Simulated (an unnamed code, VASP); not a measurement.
## GaP (honeycomb GaP, 1 layer) in two plane-wave programs

Wanted: the spread between two codes on one cell, functional and k mesh. Of the first pair: The structure shown is the start of the unnamed-code relaxation below; VASP solves that cell, so the two are compared at the walk's first step.

Program: the unnamed code. Level of theory: plane waves, with VASP 6.6.1 beside it; PBE. Results are calculated unless marked as measured.

### 1. Starting point

The cell holds 2 atoms: 1 P and 1 Ga. Its edges and angles: a = 3.900 Å, b = 3.900 Å, c = 15.400 Å, α = 90.0°, β = 90.0°, γ = 120.0°. Vacuum lies along c.

### 2. The unnamed code: relaxation, PBE

The unnamed code runs on its default PAW (the set named soft_2) files.

The two programs are compared at the cell with which this relaxation starts, whose forces are those of its first step.

input.yaml

```yaml
crystal:
  lattice:
    - [3.9, 0.0, 0.0]
    - [-1.95, 3.3774990748, 0.0]
    - [0.0, 0.0, 15.4]
  atoms:
    - { symbol: P, position: [0.6666666667, 0.3333333333, 0.487012987] }
    - { symbol: Ga, position: [0.3333333333, 0.6666666667, 0.512987013] }
kpoints:
  mp_grid: { grid: [12, 12, 1] }
hamiltonian:
  xc: pbe
scf:
  occupations: { method: fermi_dirac, width: 0.05 }
  convergence: { dr2_threshold: 1.0e-08 }
efield:
  axis: 3
  dipole_correction: true
  ramp_position: 0.97
  ramp_width: 0.04
relax:
  f_tol: 0.01
  cell: { fix: [c, alpha, beta] }
output:
  write_potential: true
  write_density: true
  volumetric_format: npy
```

The run is started by

```console
> dft run input.yaml --threads 2 --pin off --max-ram 4096MiB --backend cpu --events-out ev --progress --plain --runs-dir out
```

Numbers of over 12 decimals in the logs are rounded to 6 here.

Output:

```text
Warning: relax.cell: scf.convergence.dr2_threshold = 1e-8 eV is looser than the 2e-10 eV advised for a relaxation that steers and ends on the stress (1e-10 eV for each atom of the cell: 2). What an SCF threshold leaves in a stress goes as its square root, and in the free energy as the threshold itself, and one threshold admits the most on a small cell: [figures from the program's tests cut] Set scf.convergence.dr2_threshold to 2e-10 eV or tighter. The threshold is an SCF's pass mark: one that does not reach it within its budget of iterations ends unconverged, or closes short of it on a stop that the run arms, and scf.convergence.dr2_threshold's page says what that costs each kind of run
Engine: dft, x86_64-unknown-linux-gnu
Pseudopotentials: kind: paw
Pseudopotential: P, paw, valence charge 5, recommended cutoff 420 eV (normal), P.paw
Pseudopotential: Ga, paw, valence charge 13, recommended cutoff 420 eV (normal), Ga.paw
Functional definition: PBE
  parameter kappa = 0.804
  parameter beta = 0.066725
  exchange = pbe_x(kappa = kappa, mu = beta*pi^2/3)
  correlation = pbe_c(beta = beta)
Crystal: 2 atoms, lattice volume = 202.853 Å³
Basis set: ecut = 420 eV, 4023 PW (Γ), exchange–correlation on 54×54×216 points (8 copies of the dense FFT grid, shifted against one another)
Bands: 13, of which v1, the nominal top of the filled ones, is band 9 counted from 1 (8 counted from 0)
Symmetry: 6 space group operations
Space group: P3m1 (ITA 156), of the structure as read, at distance tolerance 5.9e-5 Å
k-points: 19 of 144 (time reversal used)
Non-local potential: P, projectors of the file, l = 0: 2, l = 1: 2, l = 2: 2
Non-local potential: Ga, projectors of the file, l = 0: 2, l = 1: 2, l = 2: 3, l = 3: 1
PAW form: soft (Blöchl's): semilocal exchange-correlation on the pseudo side does not see the compensation charge
PAW one-centre angular grid: P, 110 points (default); XC on 64 Gauss nodes
PAW one-centre angular grid: Ga, 590 points (default); XC on 64 Gauss nodes
Initial density: superposition of atomic densities (neutral atoms: chi_scale 0, normalization atom), corrected by the library's trained network
Initial wavefunctions: pseudopotential atomic-orbital guess
Functional: x = pbe(κ = 0.804, μ = 0.219515), c = pbe(β = 0.066725)
SCF iter   1: F=—  HF=-4538.690936 eV  |F-HF|=—  |Δ(HF+E_count)|=         —  Δρ=1.71e-3  dr2=9.78e-3  ethr=1.77e-3  p=0.063 e·Å  D=5.60e-2 V/Å  ΔV_dip=-0.86 eV  dr2_dipole=2.46e-4  V_vac-E_F(+/−)=3.94/4.81 eV  ⟨swp⟩=7.6  Hψ=1833  notcnv=0
efield: sawtooth ramp at fractional position 0.9700 (set: `efield.ramp_position`, or a place that a band, a saddle search or an elastic batch's reference lends), width 0.0400; the density the first Hamiltonian is built on has a dipole p = 0.063 e·Å; the dipole correction subtracts the counter field D = 5.60e-2 V/Å, which shifts the + side's vacuum level by -0.86 eV against the − side's; the planar-averaged density in the ramp window peaks in size at 6.9e-5 e/Å³
preconditioner: auto → none  [insulator: Δε(μ)=1.603 eV  Ē_g=14.678 eV  σ=0.050 eV  W_gap=1.00  n_scr=8 (ndim 8)  ℏωp=11.1 eV  f_vac=0.703  D(μ)=0.00/eV (n_scr^D=0)  ε∞_Penn≈1.6]
SCF iter   2: F=—  HF=-4538.690113 eV  |F-HF|=—  |Δ(HF+E_count)|=   8.23e-4  Δρ=8.46e-4  dr2=4.43e-3  ethr=5.44e-5  p=0.051 e·Å  D=4.55e-2 V/Å  ΔV_dip=-0.70 eV  dr2_dipole=6.53e-4  V_vac-E_F(+/−)=4.10/4.80 eV  ⟨swp⟩=2.9  Hψ=654  notcnv=0
SCF iter   3: F=—  HF=-4538.689914 eV  |F-HF|=—  |Δ(HF+E_count)|=   2.00e-4  Δρ=4.81e-4  dr2=1.76e-3  ethr=2.46e-5  p=0.065 e·Å  D=5.79e-2 V/Å  ΔV_dip=-0.89 eV  dr2_dipole=3.28e-4  V_vac-E_F(+/−)=4.01/4.90 eV  ⟨swp⟩=3.4  Hψ=532  notcnv=0
SCF iter   4: F=—  HF=-4538.689845 eV  |F-HF|=—  |Δ(HF+E_count)|=   6.88e-5  Δρ=2.25e-4  dr2=1.84e-4  ethr=9.79e-6  p=0.060 e·Å  D=5.34e-2 V/Å  ΔV_dip=-0.82 eV  dr2_dipole=1.28e-5  V_vac-E_F(+/−)=4.06/4.88 eV  ⟨swp⟩=2.1  Hψ=361  notcnv=0
SCF iter   5: F=—  HF=-4538.689926 eV  |F-HF|=—  |Δ(HF+E_count)|=   8.09e-5  Δρ=8.32e-5  dr2=2.13e-5  ethr=1.02e-6  p=0.059 e·Å  D=5.28e-2 V/Å  ΔV_dip=-0.81 eV  dr2_dipole=1.90e-6  V_vac-E_F(+/−)=4.08/4.89 eV  ⟨swp⟩=2.7  Hψ=476  notcnv=0
SCF iter   6: F=—  HF=-4538.689962 eV  |F-HF|=—  |Δ(HF+E_count)|=   3.60e-5  Δρ=1.66e-5  dr2=5.69e-7  ethr=1.18e-7  p=0.059 e·Å  D=5.24e-2 V/Å  ΔV_dip=-0.81 eV  dr2_dipole=1.38e-8  V_vac-E_F(+/−)=4.09/4.89 eV  ⟨swp⟩=2.1  Hψ=342  notcnv=0
SCF iter   7: F=—  HF=-4538.689980 eV  |F-HF|=—  |Δ(HF+E_count)|=   1.83e-5  Δρ=3.88e-6  dr2=2.33e-8  ethr=3.16e-9  p=0.059 e·Å  D=5.24e-2 V/Å  ΔV_dip=-0.81 eV  dr2_dipole=3.84e-10  V_vac-E_F(+/−)=4.09/4.89 eV  ⟨swp⟩=3.3  Hψ=512  notcnv=0
[...]
SCF iter   4: F=—  HF=-4538.690147 eV  |F-HF|=—  |Δ(HF+E_count)|=   1.07e-7  Δρ=9.14e-6  dr2=2.03e-7  ethr=5.20e-9  p=0.058 e·Å  D=5.19e-2 V/Å  ΔV_dip=-0.80 eV  dr2_dipole=2.37e-8  V_vac-E_F(+/−)=4.09/4.89 eV  ⟨swp⟩=2.1  Hψ=300  notcnv=0
SCF iter   5: F=—  HF=-4538.690147 eV  |F-HF|=—  |Δ(HF+E_count)|=   1.66e-8  Δρ=3.21e-6  dr2=1.28e-8  ethr=1.13e-9  p=0.058 e·Å  D=5.19e-2 V/Å  ΔV_dip=-0.80 eV  dr2_dipole=8.24e-10  V_vac-E_F(+/−)=4.09/4.89 eV  ⟨swp⟩=3.0  Hψ=449  notcnv=0
SCF iter   6: F=-4538.690147 eV  HF=-4538.690147 eV  |F-HF|=4.59e-10  |Δ(HF+E_count)|=   4.38e-9  Δρ=8.14e-7  dr2=9.84e-10  ethr=5.56e-11  p=0.058 e·Å  D=5.19e-2 V/Å  ΔV_dip=-0.80 eV  dr2_dipole=7.33e-11  V_vac-E_F(+/−)=4.09/4.89 eV  ⟨swp⟩=8.7  Hψ=1444  notcnv=0
SCF 2 converged in 6 iterations: F = -4538.690147 eV  dr2 = 9.84e-10
relax step   2: F+E_penalty+E_count = -4538.69014733 eV  Δ(F+E_penalty+E_count) = -1.670e-4 eV  max|allowed force component| = 1.879e-2 eV/Å  Δτ_max = 0.0021 Å  P = -0.027 GPa  Ω = 202.676 Å³  energy of the carried Pulay correction = +8.440e-6 eV  fix = [c, alpha, beta]  reactions: c -0.006 GPa  (6 SCF iters, accepted)
[...]
relax step   3: F+E_penalty+E_count = -4538.69028210 eV  Δ(F+E_penalty+E_count) = -1.348e-4 eV  max|allowed force component| = 5.154e-4 eV/Å  Δτ_max = 0.0064 Å  P = -0.002 GPa  Ω = 202.604 Å³  energy of the carried Pulay correction = +1.187e-5 eV  fix = [c, alpha, beta]  reactions: c +0.000 GPa  (6 SCF iters, accepted)
[...]
relax step   4: F+E_penalty+E_count = -4538.69026973 eV  Δ(F+E_penalty+E_count) = +1.237e-5 eV  max|allowed force component| = 5.233e-4 eV/Å  Δτ_max = 0.0000 Å  P = -0.002 GPa  Ω = 202.604 Å³  fix = [c, alpha, beta]  reactions: c -0.000 GPa  stress off target by 2.25e-3 GPa on what of the cell is left free  SCF on the basis re-selected at this cell (its energy is not comparable with the rows above)  (3 SCF iters)
basis re-selected at this cell: Δ(F+E_penalty+E_count) = +1.237e-5 eV, ΔP = -0.000 GPa vs the last step (what re-selecting the basis moved, of the pressure what is left beyond the Pulay correction that the steps carried, after the strain that the cell walked since its last selection, with what the two solves' SCF thresholds leave and, on support functions, any second-order correction that the steps lacked; it is no m [...]
SCF converged after 3 iterations
Free energy (F): -4538.690270 eV
Harris-Foulkes:  -4538.690270 eV  (|F-HF|=4.38e-10)
Internal energy: -4538.690270 eV  (E = F + TS)
E sigma→0 (E₀):  -4538.690270 eV
Fermi energy:    -2.089421 eV
Dipole field:    D = 0.050425 V/Å  (p = 0.056459 e·Å, saw-weighted, corrected)
Work function:   Φ+ = 4.1048 eV   Φ− = 4.8814 eV
Levels:          The Fermi level and band energies are counted from a zero that moves with the ramp; work functions are not
--- Per-component energies (eV) ---
  E_band       = -232.045322
  E_kinetic    = 183.908804
  E_local      = -6562.318986  (includes V_loc(G=0)·N_el)
  E_nonlocal   = 457.987294
  E_hartree    = 3111.357621
  E_xc         = -129.412212
  E_vxc        = -117.010404  (∫ρ·V_xc dr)
  E_paw        = -2557.248041  (= ΣΔE_a)
  E_vpaw       = -417.113018  (= ΣTr[D̂ρ^β])
  E_aug_tail   = -0.000111  (compensation charges beyond the density's cutoff)
  E_efield     = 0.001423  (sawtooth field / dipole correction)
  E_vefield    = -0.214154  (∫n·V_field dr)
  E_ewald      = 957.033939
  E_smearing   = -0.000000  (= −TS)
  E_closure    = -0.000000  (closes the sum)
  Σ components = -4538.690270   (vs F -4538.690270, Δ=0.00e0)
--- Forces (eV/Å), atoms counted from 1 ---
  atom   1  P      0.00000000     0.00000000     0.00053450
  atom   2  Ga     0.00000000    -0.00000000    -0.00051209
  max |Σ_I F_I| component: 2.24e-5 eV/Å
--- Stress (GPa, compression-positive) ---
       -0.002248       0.000000      -0.000000
        0.000000      -0.002248      -0.000000
        0.000000      -0.000000      -0.000091
  P = ⅓ Tr σ = -0.0015 GPa (-0.015 kbar)
--- Band table (eV; the first three rows and the last of 19) ---
  k-point 0: bands = [... 5 lower, -13.9350, -5.2025, -3.4099, -3.4099, -1.2979, 0.8653, 1.8951, 1.8951]
  k-point 1: bands = [... 5 lower, -13.8643, -5.1738, -4.0889, -3.5476, -0.7119, 0.9471, 1.8372, 2.1806]
  k-point 2: bands = [... 5 lower, -13.6548, -5.6089, -4.6878, -3.8771, -0.1351, 1.0463, 2.1593, 2.6864]
  k-point 18: bands = [... 5 lower, -11.9033, -9.1214, -6.5234, -2.9351, -0.7454, 2.8183, 3.2032, 4.7091]
--- Relaxed structure (3 steps of the walk, 3 accepted, 1 SCFs on fresh bases) ---
  F+E_penalty+E_count = -4538.69026973 eV   max|allowed force component| = 5.233e-4 eV/Å   (the final SCF, on the basis selected at the relaxed cell)
  cell:  # Å, volume = 202.6043 Å³
    - [3.897613, 0, 0]
    - [-1.948806, 3.375432, 0]
    - [0, 0, 15.4]
  atoms:
    - { symbol: P, position: [0.666667, 0.333333, 0.487569] }
    - { symbol: Ga, position: [0.333333, 0.666667, 0.512431] }
```

Wall time 5.5 s (2 threads of Intel Xeon 6975P-C (Granite Rapids), shared host); peak memory 0.47 GiB.

Reading the cycles: dr2 is the Hartree energy of the density residual (eV), the measure of convergence; HF is the Harris–Foulkes estimate of the energy, which meets the free energy F at convergence.

### 3. VASP: single point, PBE, start cell, pair 1

The same cell, functional, mesh and smearing now go to VASP, with its own data sets.

Lines of VASP's logs that name or quote its potential files are left out.

INCAR

```
SYSTEM = GaP
PREC = Accurate
ENCUT = 400
EDIFF = 1E-06
NELM = 120
ISMEAR = -1
SIGMA = 0.05
LREAL = .FALSE.
ALGO = Normal
GGA = PE
NBANDS = 15
LORBIT = 11
LWAVE = .FALSE.
LCHARG = .FALSE.
ISIF = 2
LDIPOL = .TRUE.
IDIPOL = 3
DIPOL = 0.5 0.5 0.5
LVHAR = .TRUE.
LASPH = .TRUE.
GGA_COMPAT = .FALSE.
EFERMI = MIDGAP
NELMDL = -8
```

POSCAR

```
GaP
1.0
    3.9000000000      0.0000000000      0.0000000000
   -1.9500000000      3.3774990000      0.0000000000
    0.0000000000      0.0000000000     15.4000000000
P Ga
1 1
Direct
    0.6666666667      0.3333333333      0.4870129870
    0.3333333334      0.6666666666      0.5129870130
```

KPOINTS

```
Automatic mesh
0
Gamma
12 12 1
0 0 0
```

Potentials, in the order of the species: P and Ga_d (PBE family, release 64).

The run is started by

```console
> mpirun -np 1 vasp_std
```

Output:

```text
[banner, memory and clock lines left out]
running    1 mpi-ranks, on    1 nodes
 distrk:  each k-point on    1 cores,    1 groups
 distr:  one band on    1 cores,    1 groups

 POSCAR found type information on POSCAR P Ga
 POSCAR found :  2 types and       2 ions
 LDA part: xc-table for (Slater+PW92), standard interpolation
 POSCAR, INCAR and KPOINTS ok, starting setup
 FFT: planning ... GRIDC
 FFT: planning ... GRID_SOFT
 FFT: planning ... GRID
 WAVECAR not read
 entering main loop
       N       E                     dE             d eps       ncg     rms          rms(c)
DAV:   1     0.892382620440E+02    0.89238E+02   -0.69564E+03   578   0.836E+02
DAV:   2    -0.177534009299E+00   -0.89416E+02   -0.85390E+02   726   0.194E+02
DAV:   3    -0.841197845829E+01   -0.82344E+01   -0.81932E+01   668   0.654E+01
DAV:   4    -0.875229041611E+01   -0.34031E+00   -0.34006E+00   902   0.138E+01
DAV:   5    -0.875629111692E+01   -0.40007E-02   -0.40002E-02   668   0.136E+00
DAV:   6    -0.875658822451E+01   -0.29711E-03   -0.29711E-03   918   0.363E-01
DAV:   7    -0.875659078284E+01   -0.25583E-05   -0.25584E-05   752   0.331E-02
DAV:   8    -0.875659088141E+01   -0.98566E-07   -0.98503E-07   617   0.797E-03    0.430E+00
DAV:   9    -0.831179348583E+01    0.44480E+00   -0.96733E-01   823   0.132E+01    0.283E+00
DAV:  10    -0.827055123525E+01    0.41242E-01   -0.29033E-01   788   0.326E+00    0.109E+00
DAV:  11    -0.826408832869E+01    0.64629E-02   -0.33337E-02   780   0.229E+00    0.349E-01
DAV:  12    -0.826196337686E+01    0.21250E-02   -0.60421E-03   814   0.846E-01    0.182E-01
DAV:  13    -0.826186951280E+01    0.93864E-04   -0.73858E-04   806   0.273E-01    0.860E-02
DAV:  14    -0.826076876112E+01    0.11008E-02   -0.12611E-03   726   0.254E-01    0.486E-02
[...]
DAV:  18    -0.826102359203E+01   -0.12447E-03   -0.45371E-05   647   0.260E-02    0.756E-03
DAV:  19    -0.826113011992E+01   -0.10653E-03   -0.75320E-06   675   0.248E-02    0.494E-03
DAV:  20    -0.826128282297E+01   -0.15270E-03   -0.17258E-05   668   0.198E-02    0.757E-03
DAV:  21    -0.826134198682E+01   -0.59164E-04   -0.69112E-06   592   0.894E-03    0.115E-03
DAV:  22    -0.826134733703E+01   -0.53502E-05   -0.35631E-07   593   0.511E-03    0.528E-04
DAV:  23    -0.826135459708E+01   -0.72601E-05   -0.68454E-07   557   0.261E-03    0.667E-04
DAV:  24    -0.826135573196E+01   -0.11349E-05   -0.82181E-08   502   0.127E-03    0.655E-04
DAV:  25    -0.826135626307E+01   -0.53111E-06   -0.33012E-08   495   0.843E-04
   1 F= -.82613563E+01 E0= -.82613563E+01  d E =-.271594E-08
```

Hardware: 1 MPI rank of Intel Xeon Platinum 8488C (Sapphire Rapids), shared host.

(Part 1 of 2 ends here.)

[Lines on the potential files, build, host, timing and source positions are cut from VASP's logs without a mark.]

[Logs are printed without paths, hosts, clocks, repeated set-up lines and the standing remarks that a program may print on its own settings, such as how far it seeks lower states.]

[Hosts, paths, dates, database ids (printed as entryN), source tags and the programs' standing remarks are cut or masked in the printed files.]

[VASP runs that did not converge can be left out without a line of their own.]
